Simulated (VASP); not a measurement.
Write the native input for VASP 6.6.1 that does the following.

```
Task                   : single point
Functional             : PBE
Dispersion             : D3(BJ)
Potentials or basis    : VASP PAW PBE potentials, release 64 (Ca_sv, Cl, Br)
Cutoff                 : 520 eV
k mesh                 : 6 × 6 × 1
Occupations            : gaussian, width 0.1 eV
Spin                   : no spin polarisation
Dipole correction      : yes
Further INCAR settings : ALGO = Normal; EDIFF = 1e-06; NBANDS = 19
```

The structure of CaBrCl lies in POSCAR:

```
CaBrCl
1.0
    4.1385557033      0.0000000000      0.0000000000
   -2.0692778517      3.5840943741      0.0000000000
    0.0000000000      0.0000000000     32.0000000000
Ca Cl Br
1 1 1
Direct
    0.0000000000      0.0000000000      0.5025777637
    0.3333333333      0.6666666667      0.5456114463
    0.6666666667      0.3333333333      0.4518107900
```

The cell was built by a generator and needn't be a form met in nature.

These files were run (other wordings do the same):

INCAR

```
ALGO = Normal ; DIPOL = 0.5 0.5 0.500
EDIFF = 1E-6 ; ENCUT = 520
GGA = PE ; IDIPOL = 3
ISIF = 2 ; ISMEAR = 0
IVDW = 12 ; LASPH = T
LCHARG = T ; LDIPOL = T
LELF = T ; LREAL = F
LVACPOTAV = T ; LVHAR = T
LWAVE = F ; NBANDS = 19
NELM = 100 ; PREC = Accurate
SIGMA = 0.1
```

KPOINTS

```
k-points
0
Gamma
  6 6 1
```

Potentials or basis: VASP PAW PBE potentials, release 64 (Ca_sv, Cl, Br).

Run with:

```console
$ cat potpaw_PBE.64/Ca_sv/POTCAR potpaw_PBE.64/Cl/POTCAR potpaw_PBE.64/Br/POTCAR > POTCAR
$ mpirun -np 1 vasp_std > vasp.out
```

It gave:

```
Largest force                          : 0.018 eV/Å
Band gap on the k mesh                 : 5.13 eV, indirect (least direct gap 5.51 eV)
Dispersion energy per atom             : -0.162 eV
Ionisation potential of the upper face : 7.49 eV
```

It took 86 s on 1 thread of Intel(R) Xeon(R) Platinum 8488C (Sapphire Rapids), with other jobs on the host, peak memory 0.58 GiB.
